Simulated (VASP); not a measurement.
# BaCaS2 (P1) in VASP: single point with PBE

Aim: the single point of BaCaS2 with PBE.

Everything below comes from runs of VASP 6.6.1. Logs are shortened: lines on timing, memory, paths and dates and some standing lists are left out, and cuts for length are marked.

## Step 1: The cell of the first run

The typed cell holds 16 atoms: a = 8.668 Å, b = 8.668 Å, c = 6.119 Å, α = 90.00°, β = 90.00°, γ = 90.00°.

## Step 2: Single point, PBE

INCAR reads:

```
SYSTEM = BaCaS2
PREC = Accurate
ENCUT = 520
EDIFF = 1E-6
ISMEAR = -1
SIGMA = 0.02
LREAL = Auto
LASPH = .True.
NELM = 80
ALGO = Normal
ISIF = 2
LWAVE = .False.
LCHARG = .True.
GGA = PE
LELF = .True.
LVHAR = .True.
NBANDS = 78
```

KPOINTS reads:

```
Automatic mesh
0
Gamma
  2 2 2
  0 0 0
```

POSCAR reads:

```
BaCaS2
1.0
    8.6675294172      0.0000000000      0.0000000000
    0.0000000000      8.6675294172      0.0000000000
    0.0000000000      0.0000000000      6.1186358589
Ca S Ba
4 8 4
Direct
   -0.0023157695     -0.0039617979      0.0026095686
   -0.0053664658      0.4897893962     -0.0053609989
    0.4970234069     -0.0138325461      0.0055210019
    0.5025810459      0.5009009824      0.0133157132
   -0.0015473844      0.0027809539      0.4952089109
    0.2489046066      0.2484771492      0.0004548399
    0.0060551280      0.5061956861      0.4978212579
    0.2530154666      0.7441692655      0.0094400127
    0.5068212392     -0.0103159731      0.4885624948
    0.7474858969      0.2602885888     -0.0268447091
    0.4990063248      0.5028670559      0.4900445245
    0.7504924053      0.7546379926      0.0004087512
    0.2482894371      0.2502640482      0.5008987413
    0.2497477535      0.7540443978      0.4995824348
    0.7478463225      0.2499598093      0.4978547621
    0.7534495340      0.7550327994      0.5049965501
```

Potentials or basis: VASP PAW PBE potentials, release 64 (Ca_sv, S, Ba_sv).

Launch:

```sh
$ cat potpaw_PBE.64/Ca_sv/POTCAR potpaw_PBE.64/S/POTCAR potpaw_PBE.64/Ba_sv/POTCAR > POTCAR
$ mpirun -np 1 vasp_std > vasp.out
```

OUTCAR:

```text
SYSTEM = BaCaS2
   PREC = Accurate
   ENCUT = 520
   EDIFF = 1E-6
   ISMEAR = -1
   LREAL = Auto
   LASPH = .True.
   NELM = 80
   ISIF = 2
   GGA = PE

 ion  position               nearest neighbor table
   1  0.998  0.996  0.003-
   2  0.995  0.490  0.995-  10 2.93
   3  0.497  0.986  0.006-   9 2.96  12 2.98   8 2.98
   4  0.503  0.501  0.013-  11 2.92
   5  0.998  0.003  0.495-  16 3.02  13 3.05  15 3.05  14 3.06
   6  0.249  0.248  0.000-  13 3.06  13 3.06
   7  0.006  0.506  0.498-  14 3.01  13 3.05  16 3.07  15 3.15
   8  0.253  0.744  0.009-   3 2.98  14 3.00  14 3.12
   9  0.507  0.990  0.489-  16 2.95   3 2.96  14 3.02  15 3.08  13 3.18
  10  0.747  0.260  0.973-  15 2.91   2 2.93  15 3.21
  11  0.499  0.503  0.490-   4 2.92  14 3.07  15 3.08  13 3.09  16 3.11
  12  0.750  0.755  0.000-   3 2.98  16 3.03  16 3.09
  13  0.248  0.250  0.501-   5 3.05   7 3.05   6 3.06   6 3.06  11 3.09   9 3.18  14 4.30  15 4.33
                            15 4.34  14 4.37
  14  0.250  0.754  0.500-   8 3.00   7 3.01   9 3.02   5 3.06  11 3.07   8 3.12  13 4.30  16 4.30
                            16 4.37  13 4.37
  15  0.748  0.250  0.498-  10 2.91   5 3.05   9 3.08  11 3.08   7 3.15  10 3.21  16 4.29  13 4.33
                            13 4.34  16 4.38
  16  0.753  0.755  0.505-   9 2.95   5 3.02  12 3.03   7 3.07  12 3.09  11 3.11  15 4.29  14 4.30
                            14 4.37  15 4.38

  LATTYP: Found a simple tetragonal cell.
 ALAT       =     8.6675294172
 C/A-ratio  =     0.7059261716

  Lattice vectors:

 A1 = (   8.6675294172,   0.0000000000,   0.0000000000)
 A2 = (   0.0000000000,   8.6675294172,   0.0000000000)
 A3 = (   0.0000000000,   0.0000000000,   6.1186358589)

Analysis of symmetry for initial positions (statically):
=====================================================================
 Subroutine PRICEL returns:
 Original cell was already a primitive cell.

 Routine SETGRP: Setting up the symmetry group for a
 simple tetragonal supercell.

 Subroutine GETGRP returns: Found  1 space group operations
 (whereof  1 operations were pure point group operations)
 out of a pool of 16 trial point group operations.

The static configuration has the point symmetry C_1 .

Analysis of symmetry for dynamics (positions and initial velocities):
=====================================================================
 Subroutine PRICEL returns:
 Original cell was already a primitive cell.

 Routine SETGRP: Setting up the symmetry group for a
 simple tetragonal supercell.

 Subroutine GETGRP returns: Found  1 space group operations
 (whereof  1 operations were pure point group operations)
 out of a pool of 16 trial point group operations.

The dynamic configuration has the point symmetry C_1 .

 Subroutine INISYM returns: Found  1 space group operations
 (whereof  1 operations are pure point group operations),
 and found     1 'primitive' translations

----------------------------------------------------------------------------------------

                                     Primitive cell

  volume of cell :     459.6690

  direct lattice vectors                    reciprocal lattice vectors
     8.667529417  0.000000000  0.000000000     0.115373130  0.000000000  0.000000000
     0.000000000  8.667529417  0.000000000     0.000000000  0.115373130  0.000000000
     0.000000000  0.000000000  6.118635859     0.000000000  0.000000000  0.163435122

  length of vectors
     8.667529417  8.667529417  6.118635859     0.115373130  0.115373130  0.163435122

  position of ions in fractional coordinates (direct lattice)
     0.997684230  0.996038202  0.002609569
     0.994633534  0.489789396  0.994639001
     0.497023407  0.986167454  0.005521002
     0.502581046  0.500900982  0.013315713
     0.998452616  0.002780954  0.495208911
     0.248904607  0.248477149  0.000454840
[... 8 lines left out ...]
     0.747846323  0.249959809  0.497854762
     0.753449534  0.755032799  0.504996550

  ion indices of the primitive-cell ions
   primitive index   ion index
                 1           1
                 2           2
                 3           3
                 4           4
                 5           5
                 6           6
[... 8 lines left out ...]
                15          15
                16          16

----------------------------------------------------------------------------------------

 KPOINTS: Automatic mesh

Automatic generation of k-mesh.
 Grid dimensions read from file:
 generate k-points for:    2    2    2

 Generating k-lattice:

  Cartesian coordinates                     Fractional coordinates (reciprocal lattice)
     0.057686565  0.000000000  0.000000000     0.500000000  0.000000000  0.000000000
     0.000000000  0.057686565  0.000000000     0.000000000  0.500000000  0.000000000
     0.000000000  0.000000000  0.081717561     0.000000000  0.000000000  0.500000000

  Length of vectors
     0.057686565  0.057686565  0.081717561

  Shift w.r.t. Gamma in fractional coordinates (k-lattice)
     0.000000000  0.000000000  0.000000000

 Subroutine IBZKPT returns following result:
 ===========================================

 Found      8 irreducible k-points:

 Following reciprocal coordinates:
            Coordinates               Weight
  0.000000  0.000000  0.000000      1.000000
  0.500000  0.000000  0.000000      1.000000
  0.000000  0.500000  0.000000      1.000000
  0.500000  0.500000  0.000000      1.000000
  0.000000  0.000000  0.500000      1.000000
  0.500000  0.000000  0.500000      1.000000
  0.000000  0.500000  0.500000      1.000000
  0.500000  0.500000  0.500000      1.000000
   k-points           NKPTS =      8   k-points in BZ     NKDIM =      8   number of bands    NBANDS=     78
   number of dos      NEDOS =    301   number of ions     NIONS =     16
   total plane-waves  NPLWV = 196608
   dimension x,y,z NGX =    64 NGY =   64 NGZ =   48
   dimension x,y,z NGXF=   128 NGYF=  128 NGZF=   96
   ions per type =               4   8   4
   NGX,Y,Z   is equivalent  to a cutoff of  12.28, 12.28, 13.04 a.u.
   NGXF,Y,Z  is equivalent  to a cutoff of  24.55, 24.55, 26.08 a.u.
 SYSTEM =  BaCaS2
   PREC   = accura    normal or accurate (medium, high low for compatibility)
   ISTART =      0    job   : 0-new  1-cont  2-samecut
   ICHARG =      2    charge: 1-file 2-atom 10-const
   ISPIN  =      1    spin polarized calculation?
   LNONCOLLINEAR =      F non collinear calculations
   LSORBIT =      F    spin-orbit coupling
   LASPH  =      T    aspherical Exc in radial PAW
   ENCUT  =  520.0 eV  38.22 Ry    6.18 a.u.  16.12 16.12 11.38*2*pi/ulx,y,z
   NELM   =     80;   NELMIN=  2; NELMDL= -5     # of ELM steps
   EDIFF  = 0.1E-05   stopping-criterion for ELM
   LREAL  =      T    real-space projection
   EDIFFG = 0.1E-04   stopping-criterion for IOM
   NSW    =      0    number of steps for IOM
[... 5 lines left out ...]
   TEBEG  =    0.0;   TEEND  =   0.0 temperature during run
   PSTRESS=    0.0 pullay stress
   NELECT =     128.0000    total number of electrons
   NUPDOWN=      -1.0000    fix difference up-down
   EMIN   =  10.00;   EMAX   =-10.00  energy-range for DOS
   EFERMI =   0.00;   METHOD = LEGACY
   ISMEAR =    -1;   SIGMA  =   0.02  broadening in eV -4-tet -1-fermi 0-gaus
   EFERMI_NEDOS =   21; number of points for ismear=-14 and -15
   IALGO  =     38    algorithm
   IMIX   =      4    mixing-type and parameters
     AMIX     =   0.40;   BMIX     =  1.00
     AMIX_MAG =   1.60;   BMIX_MAG =  1.00
  volume/ion in A,a.u.               =      28.73       193.87
  Fermi-wavevector in a.u.,A,eV,Ry     =   1.069046  2.020204 15.549546  1.142859
  Thomas-Fermi vector in A             =   2.204713
   LORBIT       =      0    0 simple, 1 ext, 2 COOP (PROOUT), +10 PAW based schemes
   GGA     = PE    functional components
   LHFCALC =     F    Hartree Fock is set to
   AEXX    =    0.0000 exact exchange contribution
   IVDW    =     0    specifies the selected vdW correction
   LEPSILON=     F    determine dielectric tensor
   LRPA    =     F    only Hartree local field effects (RPA)
 non-spin polarized calculation
  energy-cutoff  :      520.00
  volume of cell :      459.67
 maximum number of plane-waves:     12432
   NGX = 33   NGY = 33   NGZ = 23

 number of electron     127.9999996 magnetization

 Free energy of the ion-electron system (eV)
  ---------------------------------------------------
  ext. energy  EPLUGINS =         0.00000000
  ---------------------------------------------------
  free energy    TOTEN  =       -79.70889759 eV

  energy without entropy =      -79.70889759  energy(sigma->0) =      -79.70889759

 E-fermi :   2.3830     XC(G=0):  -8.7844

 val. band max:        1.9053413108   @ k =   0.0000   0.0000   0.0000
 cond. band min:       4.0510335241   @ k =   0.0000   0.0000   0.0000
 fundamental gap:      2.1456922133
 Fermi energy:         2.3830375811

 k-point     1 :       0.0000    0.0000    0.0000
  band No.  band energies     occupation
      1     -38.4771      2.00000
      2     -38.3843      2.00000
      3     -38.3189      2.00000
      4     -38.2476      2.00000
      5     -23.8125      2.00000
      6     -23.7853      2.00000
[... 68 lines left out ...]
     75       6.3421      0.00000
     76       6.3663      0.00000

 k-point     2 :       0.5000    0.0000    0.0000
  band No.  band energies     occupation
      1     -38.4771      2.00000
      2     -38.3843      2.00000
      3     -38.3189      2.00000
      4     -38.2476      2.00000
      5     -23.8020      2.00000
      6     -23.7959      2.00000
[... 68 lines left out ...]
     75       6.0091      0.00000
     76       6.0601      0.00000

 k-point     3 :       0.0000    0.5000    0.0000
  band No.  band energies     occupation
      1     -38.4771      2.00000
      2     -38.3843      2.00000
      3     -38.3189      2.00000
      4     -38.2476      2.00000
      5     -23.8109      2.00000
      6     -23.7841      2.00000
[... 384 lines left out ...]
     75       6.7109      0.00000
     76       6.8012      0.00000

 k-point     8 :       0.5000    0.5000    0.5000
  band No.  band energies     occupation
      1     -38.4771      2.00000
      2     -38.3843      2.00000
      3     -38.3188      2.00000
      4     -38.2476      2.00000
      5     -23.7995      2.00000
      6     -23.7934      2.00000
[... 68 lines left out ...]
     75       6.5890      0.00000
     76       6.6190      0.00000
 [bands above 76 left out]

------------------------ aborting loop because EDIFF is reached ----------------------------------------

  FORCE on cell =-STRESS in cart. coord.  units (eV):
  Direction    XX          YY          ZZ          XY          YZ          ZX
  --------------------------------------------------------------------------------------
  -------------------------------------------------------------------------------------
  Total        2.4789706      2.3916502      5.3071355     -0.0218719      0.0206762     -0.0193034
  in kB        8.6404570      8.3361013     18.4980310     -0.0762344      0.0720668     -0.0672819
  external PRESSURE =      11.8248631 kB  Pullay stress =       0.0000000 kB

 VOLUME and BASIS-vectors are now :
 -----------------------------------------------------------------------------
  energy-cutoff  :      520.00
  volume of cell :      459.67
      direct lattice vectors                 reciprocal lattice vectors
     8.667529417  0.000000000  0.000000000     0.115373130  0.000000000  0.000000000
     0.000000000  8.667529417  0.000000000     0.000000000  0.115373130  0.000000000
     0.000000000  0.000000000  6.118635859     0.000000000  0.000000000  0.163435122

 POSITION                                       TOTAL-FORCE (eV/Angst)
 -----------------------------------------------------------------------------------
      8.64746      8.63319      0.01597         0.076831      0.061666     -0.015523
      8.62102      4.24526      6.08583         0.156682      0.149254      0.039862
      4.30797      8.54764      0.03378        -0.016492      0.121380     -0.028336
      4.35614      4.34157      0.08147        -0.103724     -0.009038     -0.125209
      8.65412      0.02410      3.03000         0.072767      0.038081     -0.027303
      2.15739      2.15368      0.00278        -0.051503     -0.122114     -0.011628
[... 8 lines left out ...]
      6.48198      2.16653      3.04619        -0.021487      0.147186     -0.628055
      6.53055      6.54427      3.08989         0.047923     -0.502649     -0.109959
 -----------------------------------------------------------------------------------
    total drift:                                0.005459     -0.002810     -0.002258

  FREE ENERGIE OF THE ION-ELECTRON SYSTEM (eV)
  ---------------------------------------------------
  free  energy   TOTEN  =       -79.7088975945 eV

  energy  without entropy=      -79.7088975945  energy(sigma->0) =      -79.70889759
```

It took 4.1 min on 1 thread of Intel Xeon 6975P-C (Granite Rapids), shared host; peak memory 0.55 GiB.

Results:

```yaml
Free_energy: -79.7089 eV
Pressure: 1.2 GPa
Largest_force: 0.956 eV/Å
Band_gap_on_the_k_mesh: 2.15 eV
```

Forces in eV/Å, atoms in the order of the input:
```
Ca   0.077  0.062 -0.016
Ca   0.157  0.149  0.040
Ca  -0.016  0.121 -0.028
Ca  -0.104 -0.009 -0.125
S    0.073  0.038 -0.027
S   -0.052 -0.122 -0.012
S   -0.284 -0.361 -0.013
S   -0.006  0.136 -0.411
S   -0.308  0.574  0.002
S    0.082 -0.065  0.951
S    0.083 -0.058 -0.017
S    0.011  0.003  0.095
Ba   0.248  0.026  0.008
Ba   0.012 -0.139  0.291
Ba  -0.021  0.147 -0.628
Ba   0.048 -0.503 -0.110
```

Levels at points of the mesh, in eV from the valence-band top:
| k point | band 62 | band 63 | band 64 | band 65 | band 66 | band 67 |
| --- | --- | --- | --- | --- | --- | --- |
| (0.00, 0.00, 0.00) | -0.02 | -0.01 | 0.00 | 2.15 | 2.17 | 2.18 |
| (0.50, 0.00, 0.00) | -0.22 | -0.19 | -0.15 | 2.90 | 2.93 | 3.02 |
| (0.00, 0.50, 0.00) | -0.24 | -0.17 | -0.14 | 2.88 | 2.94 | 3.03 |
| (0.50, 0.50, 0.00) | -0.16 | -0.15 | -0.12 | 2.80 | 2.82 | 2.85 |
| (0.00, 0.00, 0.50) | -0.33 | -0.12 | -0.12 | 2.72 | 2.95 | 3.89 |
| (0.50, 0.00, 0.50) | -0.80 | -0.75 | -0.75 | 3.59 | 3.66 | 3.88 |
| (0.00, 0.50, 0.50) | -0.83 | -0.77 | -0.69 | 3.60 | 3.69 | 3.84 |
| (0.50, 0.50, 0.50) | -0.39 | -0.37 | -0.34 | 4.26 | 4.30 | 4.36 |

Caveat: the k points lie up to 0.51 Å⁻¹ apart; the atoms stand as in a frame of molecular dynamics; spin-orbit coupling is left out, which moves the levels of the heavy elements.
